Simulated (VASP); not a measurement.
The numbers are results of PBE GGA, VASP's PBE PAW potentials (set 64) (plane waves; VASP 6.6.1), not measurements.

Input for VASP

**INCAR**
```
ALGO=Normal
EDIFF=1E-6
EDIFFG=-0.02
ENCUT=400
GGA=PE
IBRION=2
ISIF=3
ISMEAR=1
LASPH=.TRUE.
LCHARG=.FALSE.
LMAXMIX=4
LREAL=Auto
LWAVE=.FALSE.
NELM=100
NSW=60
PREC=Accurate
SIGMA=0.1
SYSTEM=Sn2Ge14
```

**POSCAR**
```
Sn2Ge14
1
   -0.0000000000     5.8729511148     5.8729511148
    5.8729511148     0.0000000000     5.8729511148
    5.8729511148     5.8729511148     0.0000000000
Ge Sn
14 2
Direct
  0.9959895742   0.9959895742   0.9959895742
  0.9959895742   0.9959895742   0.5120312775
  0.1250000000   0.1250000000   0.6250000000
  0.9959895742   0.5120312775   0.9959895742
  0.1250000000   0.6250000000   0.1250000000
  0.0120312775   0.4959895742   0.4959895742
  0.1250000000   0.6250000000   0.6250000000
  0.5120312775   0.9959895742   0.9959895742
  0.6250000000   0.1250000000   0.1250000000
  0.4959895742   0.0120312775   0.4959895742
  0.6250000000   0.1250000000   0.6250000000
  0.4959895742   0.4959895742   0.0120312775
  0.6250000000   0.6250000000   0.1250000000
  0.4959895742   0.4959895742   0.4959895742
  0.1250000000   0.1250000000   0.1250000000
  0.6250000000   0.6250000000   0.6250000000
```

### KPOINTS
```
Automatic mesh
0
Gamma
4 4 4
0 0 0
```

POTCAR, in this order: Ge_d Sn_d (PBE.64 set). Program: vasp_std.

What VASP printed:

File OUTCAR:
```
 ion  position               nearest neighbor table
   1  0.996  0.996  0.996-   3 2.52   5 2.52   9 2.52  15 2.62
   2  0.996  0.996  0.512-   3 2.52   7 2.52  11 2.52  15 2.62
   3  0.125  0.125  0.625-   2 2.52   1 2.52   6 2.52  10 2.52
   4  0.996  0.512  0.996-   5 2.52   7 2.52  13 2.52  15 2.62
   5  0.125  0.625  0.125-   4 2.52   1 2.52   6 2.52  12 2.52
   6  0.012  0.496  0.496-   7 2.52   5 2.52   3 2.52  16 2.62
   7  0.125  0.625  0.625-   6 2.52  14 2.52   2 2.52   4 2.52
   8  0.512  0.996  0.996-   9 2.52  11 2.52  13 2.52  15 2.62
   9  0.625  0.125  0.125-   8 2.52   1 2.52  10 2.52  12 2.52
  10  0.496  0.012  0.496-  11 2.52   9 2.52   3 2.52  16 2.62
  11  0.625  0.125  0.625-  10 2.52  14 2.52   2 2.52   8 2.52
  12  0.496  0.496  0.012-  13 2.52   9 2.52   5 2.52  16 2.62
  13  0.625  0.625  0.125-  12 2.52  14 2.52   4 2.52   8 2.52
  14  0.496  0.496  0.496-   7 2.52  11 2.52  13 2.52  16 2.62
  15  0.125  0.125  0.125-   1 2.62   2 2.62   4 2.62   8 2.62
  16  0.625  0.625  0.625-  14 2.62  10 2.62  12 2.62   6 2.62
  LATTYP: Found a face centered cubic cell.
 ALAT       =    11.7459022296
 Subroutine PRICEL returns following result:
  LATTYP: Found a simple cubic cell.
 ALAT       =     5.8729511148
 Subroutine GETGRP returns: Found 24 space group operations
The static configuration has the point symmetry C_3v.
 The point group associated with its full space group is T_d .
The dynamic configuration has the point symmetry C_3v.
 Subroutine INISYM returns: Found 24 space group operations
 Subroutine IBZKPT returns following result:
 Found      8 irreducible k-points:

 Following reciprocal coordinates:
            Coordinates               Weight
  0.000000  0.000000  0.000000      1.000000
  0.250000  0.000000  0.000000      8.000000
  0.500000  0.000000  0.000000      4.000000
  0.250000  0.250000  0.000000      6.000000
  0.500000  0.250000  0.000000     24.000000
 -0.250000  0.250000  0.000000     12.000000
  0.500000  0.500000  0.000000      3.000000
 -0.250000  0.500000  0.250000      6.000000
   k-points           NKPTS =      8   k-points in BZ     NKDIM =      8   number of bands    NBANDS=    134
   number of dos      NEDOS =    301   number of ions     NIONS =     16
   total plane-waves  NPLWV = 157464
   dimension x,y,z NGX =    54 NGY =   54 NGZ =   54
   dimension x,y,z NGXF=   108 NGYF=  108 NGZF=  108
   ions per type =              14   2
   PREC   = accura    normal or accurate (medium, high low for compatibility)
   ISTART =      0    job   : 0-new  1-cont  2-samecut
   ICHARG =      2    charge: 1-file 2-atom 10-const
   ISPIN  =      1    spin polarized calculation?
   LNONCOLLINEAR =      F non collinear calculations
   LSORBIT =      F    spin-orbit coupling
   INIWAV =      1    electr: 0-lowe 1-rand  2-diag
   ENCUT  =  400.0 eV  29.40 Ry    5.42 a.u.  13.54 13.54 13.54*2*pi/ulx,y,z
   NELM   =    100;   NELMIN=  2; NELMDL= -5     # of ELM steps
   EDIFF  = 0.1E-05   stopping-criterion for ELM
   LREAL  =      T    real-space projection
   NLSPLINE    = F    spline interpolate recip. space projectors
   LMAXMIX     =    4 max onsite mixed and CHGCAR
   VOSKOWN=      0    Vosko Wilk Nusair interpolation
   EDIFFG = -.2E-01   stopping-criterion for IOM
   NSW    =     60    number of steps for IOM
   NBLOCK =      1;   KBLOCK =     60    inner block; outer block
   IBRION =      2    ionic relax: 0-MD 1-quasi-New 2-CG
   NFREE  =      1    steps in history (QN), initial steepest desc. (CG)
   ISIF   =      3    stress and relaxation
   ISYM   =      2    0-nonsym 1-usesym 2-fastsym
   TEIN   =    0.0    initial temperature
   TEBEG  =    0.0;   TEEND  =   0.0 temperature during run
   SMASS  =  -3.00    Nose mass-parameter (am)
   PSTRESS=    0.0 pullay stress
   NELECT =     224.0000    total number of electrons
   EFERMI =   0.00;   METHOD = LEGACY
   ISMEAR =     1;   SIGMA  =   0.10  broadening in eV -4-tet -1-fermi 0-gaus
   IALGO  =     38    algorithm
...
```

### OSZICAR
```
       N       E                     dE             d eps       ncg     rms          rms(c)
DAV:   1     0.307739724045E+04    0.30774E+04   -0.82762E+04  2412   0.380E+03
DAV:   2     0.641723337183E+03   -0.24357E+04   -0.23542E+04  2144   0.101E+03
DAV:   3     0.115216261210E+02   -0.63020E+03   -0.60205E+03  2228   0.273E+02
DAV:   4    -0.669584994962E+02   -0.78480E+02   -0.75335E+02  2428   0.103E+02
DAV:   5    -0.708581250032E+02   -0.38996E+01   -0.38487E+01  2354   0.244E+01    0.888E+00
DAV:   6    -0.705670091892E+02    0.29112E+00   -0.13026E+00  3430   0.719E+00    0.497E+00
DAV:   7    -0.703767446850E+02    0.19026E+00   -0.57281E-01  2312   0.370E+00    0.553E-01
DAV:   8    -0.703870511742E+02   -0.10306E-01   -0.62331E-02  2738   0.193E+00    0.293E-01
DAV:   9    -0.703915701857E+02   -0.45190E-02   -0.11393E-02  2446   0.106E+00    0.128E-01
DAV:  10    -0.703924449427E+02   -0.87476E-03   -0.21701E-03  2376   0.789E-01    0.507E-02
DAV:  11    -0.703927034533E+02   -0.25851E-03   -0.66871E-04  3334   0.270E-01    0.194E-02
DAV:  12    -0.703927359570E+02   -0.32504E-04   -0.80022E-05  2686   0.845E-02    0.731E-03
DAV:  13    -0.703927441623E+02   -0.82053E-05   -0.39153E-05  2284   0.368E-02    0.281E-03
DAV:  14    -0.703927446060E+02   -0.44375E-06   -0.19796E-06  1534   0.511E-02
   1 F= -.70392745E+02 E0= -.70393341E+02  d E =-.703927E+02
       N       E                     dE             d eps       ncg     rms          rms(c)
DAV:   1    -0.704010654826E+02   -0.83213E-02   -0.22103E-01  3032   0.291E+00    0.540E-01
DAV:   2    -0.703952712143E+02    0.57943E-02   -0.16566E-02  2638   0.867E-01    0.268E-01
DAV:   3    -0.703933396039E+02    0.19316E-02   -0.42514E-03  2680   0.576E-01    0.667E-02
DAV:   4    -0.703933048994E+02    0.34705E-04   -0.72043E-04  2322   0.421E-01    0.383E-02
DAV:   5    -0.703932950286E+02    0.98708E-05   -0.17780E-04  2890   0.108E-01    0.100E-02
DAV:   6    -0.703932964286E+02   -0.14000E-05   -0.22694E-05  2644   0.242E-02    0.516E-03
DAV:   7    -0.703932964480E+02   -0.19449E-07   -0.27451E-06  1618   0.975E-03
   2 F= -.70393296E+02 E0= -.70393914E+02  d E =-.551842E-03
```

**OUTCAR**
```
------------------------ aborting loop because EDIFF is reached ----------------------------------------
  FORCE on cell =-STRESS in cart. coord.  units (eV):
  Direction    XX          YY          ZZ          XY          YZ          ZX
  --------------------------------------------------------------------------------------
  Total        0.0069093      0.0069093      0.0069093      0.0000000     -0.0000000     -0.0000000
  in kB        0.0273753      0.0273753      0.0273753      0.0000000     -0.0000000     -0.0000000
  external PRESSURE =       0.0273753 kB  Pullay stress =       0.0000000 kB
  volume of cell :      404.38
      direct lattice vectors                 reciprocal lattice vectors
     0.000000000  5.869292213  5.869292213    -0.085189147  0.085189147  0.085189147
     5.869292213  0.000000000  5.869292213     0.085189147 -0.085189147  0.085189147
     5.869292213  5.869292213  0.000000000     0.085189147  0.085189147 -0.085189147
 POSITION                                       TOTAL-FORCE (eV/Angst)
 -----------------------------------------------------------------------------------
     11.69054     11.69054     11.69054        -0.007687     -0.007687     -0.007687
      8.85198      8.85198     11.69054         0.007687      0.007687     -0.007687
      4.40197      4.40197      1.46732         0.000000      0.000000      0.000000
      8.85198     11.69054      8.85198         0.007687     -0.007687      0.007687
      4.40197      1.46732      4.40197         0.000000      0.000000      0.000000
      5.82125      2.98269      2.98269        -0.007687      0.007687      0.007687
      7.33662      4.40197      4.40197         0.000000      0.000000      0.000000
     11.69054      8.85198      8.85198        -0.007687      0.007687      0.007687
      1.46732      4.40197      4.40197         0.000000      0.000000      0.000000
      2.98269      5.82125      2.98269         0.007687     -0.007687      0.007687
      4.40197      7.33662      4.40197         0.000000      0.000000      0.000000
      2.98269      2.98269      5.82125         0.007687      0.007687     -0.007687
      4.40197      4.40197      7.33662         0.000000      0.000000      0.000000
      5.82125      5.82125      5.82125        -0.007687     -0.007687     -0.007687
      1.46732      1.46732      1.46732         0.000000      0.000000      0.000000
      7.33662      7.33662      7.33662         0.000000      0.000000      0.000000
 -----------------------------------------------------------------------------------
    total drift:                                0.000000      0.000000      0.000001
  FREE ENERGIE OF THE ION-ELECTRON SYSTEM (eV)
  ---------------------------------------------------
  free  energy   TOTEN  =       -70.3932964480 eV

  energy  without entropy=      -70.3951480887  energy(sigma->0) =      -70.39391366

 reached required accuracy - stopping structural energy minimisation
```
(Selected blocks of OUTCAR.)

File CONTCAR:
```
Sn2Ge14
   1.00000000000000
     0.0000000000000000    5.8692922134803744    5.8692922134803744
     5.8692922134803744    0.0000000000000000    5.8692922134803744
     5.8692922134803744    5.8692922134803744    0.0000000000000000
  Ge              Sn
    14     2
Direct
     0.9959075190664037    0.9959075190664037    0.9959075190664037
     0.9959075190664037    0.9959075190664037    0.5122774429007978
     0.1250000000000000    0.1250000000000000    0.6250000000000000
     0.9959075190664037    0.5122774429007978    0.9959075190664037
     0.1250000000000000    0.6250000000000000    0.1250000000000000
     0.0122774429007978    0.4959075190664037    0.4959075190664037
     0.1250000000000000    0.6250000000000000    0.6250000000000000
     0.5122774429007978    0.9959075190664037    0.9959075190664037
     0.6250000000000000    0.1250000000000000    0.1250000000000000
     0.4959075190664037    0.0122774429007978    0.4959075190664037
     0.6250000000000000    0.1250000000000000    0.6250000000000000
     0.4959075190664037    0.4959075190664037    0.0122774429007978
     0.6250000000000000    0.6250000000000000    0.1250000000000000
     0.4959075190664037    0.4959075190664037    0.4959075190664037
     0.1250000000000000    0.1250000000000000    0.1250000000000000
     0.6250000000000000    0.6250000000000000    0.6250000000000000
```
